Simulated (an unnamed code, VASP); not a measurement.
# Sn in two plane-wave programs, part 2 of 2

Wanted: the spread between two codes on one cell, functional and k mesh. The cell is taken from a series of runs on this material, whose earlier steps may have relaxed, scaled, displaced or heated it; both programs get it as it stands.

VASP 6.6.1 and the unnamed code.

So far: Set-up; VASP: zone-centre phonons, PBEsol.

## (3) the unnamed code: zone-centre phonons, PBEsol

Level of this step: the unnamed code beside VASP: Kohn-Sham DFT, plane waves, PBEsol (unnamed code).

The unnamed code runs on its PAW soft_1 files.

The same cell, functional, mesh and smearing now go to the unnamed code, which takes its cutoff from its data sets.

Contents of input.yaml:

```yaml
crystal:
  lattice:
    - [6.5400461644, 0.0, 0.0]
    - [0.0, 6.5400461644, 0.0]
    - [0.0, 0.0, 6.5400461644]
  atoms:
    - { symbol: Sn, position: [0.0, 0.0, 0.0] }
    - { symbol: Sn, position: [0.5, 0.5, 0.0] }
    - { symbol: Sn, position: [0.5, 0.0, 0.5] }
    - { symbol: Sn, position: [0.0, 0.5, 0.5] }
    - { symbol: Sn, position: [0.25, 0.25, 0.25] }
    - { symbol: Sn, position: [0.75, 0.75, 0.25] }
    - { symbol: Sn, position: [0.75, 0.25, 0.75] }
    - { symbol: Sn, position: [0.25, 0.75, 0.75] }
kpoints:
  mp_grid: { grid: [6, 6, 6] }
hamiltonian:
  xc: pbesol
  pseudopotentials: { kind: paw, paw: { folder: soft_1 }, xc_functional: pbe }
scf:
  occupations: { method: gaussian, width: 0.02 }
output:
  eigenvalues: true
phonons:
  method: dfpt
```

The run is started by

```bash
$ dft run input.yaml --threads 8 --pin off --max-ram 16384MiB --backend cpu --events-out ev --progress --plain --runs-dir out
```

Numbers of over 12 decimals in the logs are rounded to 6 here.

The log of the run:

```text
zone centre: on kpoints.mp_grid the ground state, and the responses unless they are solved on pairs of k-points, stand on 40 of the mesh's 216 k-points, reduced under 8 symmetry operations, with k and −k counted as one. Each operation leaves every solved displacement unchanged or reverses it
Engine: dft, aarch64-unknown-linux-gnu
Pseudopotentials: kind: paw
Pseudopotential: Sn, paw, valence charge 14, recommended cutoff 420 eV (normal), soft_1/Sn.paw
Functional definition: PBEsol
  exchange = pbesol_x
  correlation = pbesol_c
Crystal: 8 atoms, lattice volume = 279.732 Å³
Basis set: ecut = 420 eV, 5449 PW (Γ), exchange–correlation on 96×96×96 points (8 copies of the dense FFT grid, shifted against one another)
Bands: 68, of which v1, the nominal top of the filled ones, is band 56 counted from 1 (55 counted from 0)
Symmetry: 192 space group operations
k-points: 40 of 216 (irreducible under 8 space group operations, time reversal used)
Non-local potential: Sn, projectors of the file, l = 0: 2, l = 1: 2, l = 2: 2, l = 3: 1
PAW form: soft (Blöchl's): semilocal exchange-correlation on the pseudo side does not see the compensation charge
PAW frozen core: Sn, regenerated for the run's functional, and the local potential with it (the file was generated under x = pbe(κ = 0.804, μ = 0.219515), c = pbe(β = 0.066725))
PAW one-centre angular grid: Sn, 590 points (default); XC on 64 Gauss nodes
Initial density: superposition of atomic densities (chi_scale 0.1, normalization cell)
Initial wavefunctions: pseudopotential atomic-orbital guess
Functional: x = pbesol(κ = 0.804, μ = 0.123457), c = pbesol(β = 0.046)
SCF iter   1: F=—  HF=-47598.856385 eV  |F-HF|=—  |Δ(HF+E_count)|=         —  Δρ=2.13e-2  dr2=1.34e0  ethr=3.10e-3  ⟨swp⟩=6.5  Hψ=10863  notcnv=0  defer=1
preconditioner: auto → Resta (q_TF=auto, 2.342 Å⁻¹)  ε∞=2.5  [insulator: Δε(μ)=0.117 eV  Ē_g=19.204 eV  σ=0.020 eV  W_gap=0.57  n_scr=56 (ndim 8)  ℏωp=23.5 eV  f_vac=0.007  D(μ)=1.48/eV (n_scr^D=6)  ε∞_Penn≈2.5]
SCF iter   2: F=—  HF=-47598.655537 eV  |F-HF|=—  |Δ(HF+E_count)|=   2.01e-1  Δρ=1.20e-2  dr2=4.52e-1  ethr=1.19e-3  ⟨swp⟩=2.0  Hψ=3351  notcnv=0  defer=188
SCF iter   3: F=—  HF=-47598.579906 eV  |F-HF|=—  |Δ(HF+E_count)|=   7.56e-2  Δρ=1.23e-3  dr2=5.96e-3  ethr=4.04e-4  ⟨swp⟩=2.0  Hψ=3077  notcnv=0  defer=242
SCF iter   4: F=—  HF=-47598.583651 eV  |F-HF|=—  |Δ(HF+E_count)|=   3.75e-3  Δρ=6.15e-4  dr2=1.08e-3  ethr=5.32e-6  ⟨swp⟩=2.0  Hψ=4956  notcnv=0  defer=242
SCF iter   5: F=—  HF=-47598.584874 eV  |F-HF|=—  |Δ(HF+E_count)|=   1.22e-3  Δρ=1.95e-4  dr2=7.56e-5  ethr=9.61e-7  ⟨swp⟩=3.0  Hψ=4916  notcnv=0  defer=242
SCF iter   6: F=—  HF=-47598.584837 eV  |F-HF|=—  |Δ(HF+E_count)|=   3.67e-5  Δρ=5.16e-5  dr2=4.10e-6  ethr=6.75e-8  ⟨swp⟩=3.0  Hψ=4887  notcnv=0  defer=242
SCF iter   7: F=—  HF=-47598.584811 eV  |F-HF|=—  |Δ(HF+E_count)|=   2.64e-5  Δρ=2.21e-6  dr2=9.52e-9  ethr=3.66e-9  ⟨swp⟩=3.0  Hψ=4720  notcnv=0  defer=242
SCF iter   8: F=—  HF=-47598.584811 eV  |F-HF|=—  |Δ(HF+E_count)|=   4.58e-8  Δρ=3.15e-7  dr2=2.13e-10  ethr=8.50e-12  ⟨swp⟩=2.2  Hψ=3132  notcnv=0  defer=242
SCF iter   9: F=-47598.584811 eV  HF=-47598.584811 eV  |F-HF|=2.91e-11  |Δ(HF+E_count)|=   1.43e-9  Δρ=3.47e-8  dr2=2.69e-12  ethr=1.00e-12  ⟨swp⟩=18.1  Hψ=16147  notcnv=0
SCF 1 converged in 9 iterations: F = -47598.584811 eV  dr2 = 2.69e-12
  greatest PAW one-centre occupation: 0.991 electrons in one spin orbital (limit 2), on the Sn atom at site 7 (counted from 0), in its partial waves of l = 2
DFPT response loops at Γ: preconditioner auto → Kerker (q_TF=auto, 2.342 Å⁻¹) (partly filled bands, converged f_vac=0.086); β = 1.00, the filter's whole step (`scf.mixing.beta` (0.50) is not read by the response loops under this deck's `scf.mixing.preconditioner`; to damp them name `kerker` or `kerker_dos`, under which they read `scf.mixing.beta`, and type it under 1.00, their step now; both keys bind the ground state too); Broyden in place of MSR1
SCF converged after 9 iterations
Free energy (F): -47598.584811 eV
Harris-Foulkes:  -47598.584811 eV  (|F-HF|=2.91e-11)
Internal energy: -47598.584418 eV  (E = F + TS)
E sigma→0 (E₀):  -47598.584615 eV
Entropy (-TS):   -0.000393 eV (-0.049 meV/atom)
Fermi energy:    7.392469 eV
--- Per-component energies (eV) ---
  E_band       = -1026.959694
  E_kinetic    = 1347.033187
  E_local      = -10602.858273  (includes V_loc(G=0)·N_el)
  E_nonlocal   = 1175.220403
  E_hartree    = 5144.501820
  E_xc         = -995.633109
  E_vxc        = -640.938420  (∫ρ·V_xc dr)
  E_paw        = -34370.525701  (= ΣΔE_a)
  E_vpaw       = -2594.422531  (= ΣTr[D̂ρ^β])
  E_aug_tail   = 0.002315  (compensation charges beyond the density's cutoff)
  E_ewald      = -9298.603777
  E_core_change = 2.278716  (= ΣΔE_core)
  E_smearing   = -0.000393  (= −TS)
  E_closure    = 0.000000  (closes the sum)
  Σ components = -47598.584811   (vs F -47598.584811, Δ=0.00e0)
--- Band table (eV; the first three rows and the last of 40) ---
  k-point 0: bands = [... 52 lower, 5.0416, 6.5808, 7.5230, 7.5230, 7.5230, 8.2191, 8.2191, 8.2191, ... 8 higher]
  k-point 1: bands = [... 52 lower, 5.1381, 5.6904, 7.1487, 7.1487, 8.0680, 8.3689, 8.5733, 8.6384, ... 8 higher]
  k-point 2: bands = [... 52 lower, 5.4236, 5.4236, 6.4891, 6.4891, 8.1258, 8.8071, 9.0804, 9.3047, ... 8 higher]
  k-point 39: bands = [... 52 lower, 6.3520, 6.3520, 6.3520, 6.3520, 7.3278, 7.3278, 7.3278, 7.3278, ... 8 higher]
--- Phonons (Γ-DFPT): 1 representative perturbation + reference, on 40 of 216 k-points (Σ response iterations 3) ---
  k mesh reduced under 8 symmetry operations, with k and −k counted as one. Each operation leaves every solved displacement unchanged or reverses it
  ASR residual: 3.384e-5 → 0.000e0 eV/Å²; symmetrization residual: 4.007e-12 eV/Å²
  ASR residual per site (eV/Å²): 3.38e-5 3.38e-5 3.38e-5 3.38e-5 3.38e-5 3.38e-5 3.38e-5 3.38e-5
  Γ frequencies (cm⁻¹): 0.00 0.00 0.00 35.31 35.31 35.31 35.31 35.31 35.31 147.17 147.17 147.17 147.17 147.17 147.17 169.86 169.86 169.86 176.18 176.18 176.18 176.18 176.18 176.18
  non-analytic LO–TO correction: not included (Born effective charges unavailable; polar crystals: no LO–TO splitting at Γ)
```

It took 50 s on 8 threads of Arm Neoverse N1, shared host; peak memory 2.9 GiB.

## (4) Comparison

Known differences besides the potentials themselves: the cutoff is 420 eV in the unnamed code and 500 eV in VASP; the unnamed code makes its cores anew for this functional, VASP keeps those of its PBE data sets. Total energies have different zeros and are not compared.

Both answers:

```
                    quantity  unnamed  VASP  difference
  optical mode 1 to 6 (cm⁻¹)    35.3   33.4        +1.9
 optical mode 7 to 12 (cm⁻¹)   147.2  147.4     -0.16 %
optical mode 13 to 15 (cm⁻¹)   169.9  170.6     -0.44 %
optical mode 16 to 21 (cm⁻¹)   176.2  176.2     -0.04 %
```

Modes are paired by rising frequency, not by their patterns, so a pair may set unlike modes beside each other; they are those without the splitting of longitudinal modes.

## (5) Outcome

| Property | Result |
| --- | --- |
| r.m.s. difference of the optical zone-centre modes, each program's sorted by frequency (zone-centre phonons, PBEsol) | 1.0 cm⁻¹ |

What this shows: The r.m.s. difference of the optical zone-centre modes, each program's sorted by frequency is 1.0 cm⁻¹ (zone-centre phonons, PBEsol). How closely two codes agree says nothing of how well the functional describes the real material.

[Lines on the potential files, build, host, timing and source positions are cut from VASP's logs without a mark.]

[Logs are printed without paths, hosts, clocks, repeated set-up lines and the standing remarks that a program may print on its own settings, such as how far it seeks lower states.]

[Hosts, paths, dates, database ids (printed as entryN), source tags and the programs' standing remarks are cut or masked in the printed files.]

[VASP runs that did not converge can be left out without a line of their own.]
